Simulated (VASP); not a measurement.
PbO (relaxed from the zinc blende structure, space group F-43m) is relaxed at rising pressure, each step from the one before. Symmetry mostly holds the structure type, and other phases were not tried. The mesh and smearing change along the series, which can leave a small step in it.

Given:

```cif
data_O4Pb4
_chemical_formula_sum 'Pb4 O4'
_space_group_name_H-M_alt 'F-43m'
_space_group_IT_number 216
_space_group_name_Hall 'F -4 2 3'
_cell_length_a 5.57160
_cell_length_b 5.57160
_cell_length_c 5.57160
_cell_angle_alpha 90.000
_cell_angle_beta 90.000
_cell_angle_gamma 90.000
loop_
_atom_site_label
_atom_site_type_symbol
_atom_site_symmetry_multiplicity
_atom_site_Wyckoff_symbol
_atom_site_fract_x
_atom_site_fract_y
_atom_site_fract_z
_atom_site_occupancy
Pb1 Pb 4 a 0.00000 0.00000 0.00000 1
O1 O 4 d 0.75000 0.75000 0.75000 1
```
(The calculation used a cell of 2 atoms; values per cell refer to that cell.)

These are PBEsol GGA, VASP's PBE PAW potentials (set 64) (plane waves; VASP) values and carry that method's errors. Numerical set-up: 620 eV cut-off, Γ-centred meshes as listed, Gaussian smearing of 0.050 eV at 0 and 5 GPa and first-order Methfessel-Paxton smearing of 0.1 eV from 10 GPa on, potentials Pb_d O.

Unless said otherwise, spin-orbit coupling is left out, though it shifts the bands of the heavy elements here.

```json
[
 {"P (GPa)": "0", "V (Å³/atom)": "21.62", "H − H(0) (eV/atom)": "0.000", "space group": "F-43m", "gap on the mesh (eV)": "0.31", "k-mesh": "8×8×8"},
 {"P (GPa)": "5", "V (Å³/atom)": "(withheld)", "H − H(0) (eV/atom)": "(withheld)", "space group": "F-43m", "gap on the mesh (eV)": "0.12", "k-mesh": "8×8×8"},
 {"P (GPa)": "10", "V (Å³/atom)": "19.28", "H − H(0) (eV/atom)": "1.273", "space group": "F-43m", "gap on the mesh (eV)": "0.00", "k-mesh": "12×12×12"},
 {"P (GPa)": "20", "V (Å³/atom)": "(withheld)", "H − H(0) (eV/atom)": "(withheld)", "space group": "F-43m", "gap on the mesh (eV)": "0.00", "k-mesh": "12×12×12"},
 {"P (GPa)": "30", "V (Å³/atom)": "16.71", "H − H(0) (eV/atom)": "3.507", "space group": "F-43m", "gap on the mesh (eV)": "0.00", "k-mesh": "12×12×12"},
 {"P (GPa)": "45", "V (Å³/atom)": "15.52", "H − H(0) (eV/atom)": "5.014", "space group": "F-43m", "gap on the mesh (eV)": "0.00", "k-mesh": "13×13×13"}
]
```

**Question.** Some entries are withheld; supply them.

**Answer.** 
- 20, V (Å³/atom): 17.81
- 20, H − H(0) (eV/atom): 2.430
- 5, V (Å³/atom): 20.30
- 5, H − H(0) (eV/atom): 0.654

Pressures at which the relaxation failed are left out.

The structure was generated: PbO was put into the zinc blende type (F-43m), which need not be its known phase.
